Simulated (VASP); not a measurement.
Level of theory: PBE GGA, VASP's PBE PAW potentials (set 64) (plane waves; VASP 6.6.1).

VASP input:

### KPOINTS
```
Automatic mesh
0
Gamma
18 18 18
0 0 0
```

POSCAR:
```
Mo
1
   -1.5820120354     1.5820120354     1.5820120354
    1.5820120354    -1.5820120354     1.5820120354
    1.5820120354     1.5820120354    -1.5820120354
Mo
1
Direct
  0.0000000000   0.0000000000   0.0000000000
```

**INCAR**
```
EDIFF = 1E-5   ! SCF stop (eV)
SIGMA = 0.1   ! width (eV)
LMAXMIX = 4   ! l cut-off of mixed one-centre charges
GGA = PE   ! PBE
IBRION = 2   ! conjugate gradients
LCHARG = .False.
PREC = Normal
EDIFFG = -0.03
NSW = 20
NELM = 100   ! most electronic steps
ENCUT = 400   ! plane-wave cut-off (eV)
SYSTEM = Mo
LREAL = .False.   ! projection in real space or not
ALGO = Fast   ! Davidson, then RMM-DIIS
ISIF = 2
LASPH = .True.   ! aspherical one-centre terms
ISMEAR = 1   ! Methfessel-Paxton
LWAVE = .False.
NELMIN = 4
```

POTCAR, in this order: Mo_sv (PBE.64 set). Program: vasp_std.

### Question
Estimate the energy per atom (σ→0), pressure, band gap (on the k-mesh).

### Answer

| Quantity | Result |
|---|---|
| energy per atom (σ→0) | -1054.8 kJ/mol of atoms |
| band gap (on the k-mesh) | none (metal, semimetal or under 0.01 eV) |
| pressure | -1.34 GPa |

File OSZICAR:
```
...
DAV:   5    -0.115999212235E+02   -0.12062E-04   -0.12063E-04  4978   0.130E-01    0.142E+01
RMM:   6    -0.110110253065E+02    0.58890E+00   -0.99994E-01  4290   0.103E+01    0.413E+00
RMM:   7    -0.109346375622E+02    0.76388E-01   -0.35728E-01  4290   0.553E+00    0.121E+00
RMM:   8    -0.109324186073E+02    0.22190E-02   -0.19910E-02  4290   0.164E+00    0.276E-01
RMM:   9    -0.109319002261E+02    0.51838E-03   -0.25735E-03  4290   0.503E-01    0.449E-02
RMM:  10    -0.109319079240E+02   -0.76979E-05   -0.58678E-04  4290   0.232E-01    0.529E-02
RMM:  11    -0.109319037891E+02    0.41349E-05   -0.42036E-05  3767   0.862E-02
   1 F= -.10931904E+02 E0= -.10931972E+02  d E =-.109319E+02
```

The compound is Mo in the bcc structure. It was relaxed first.
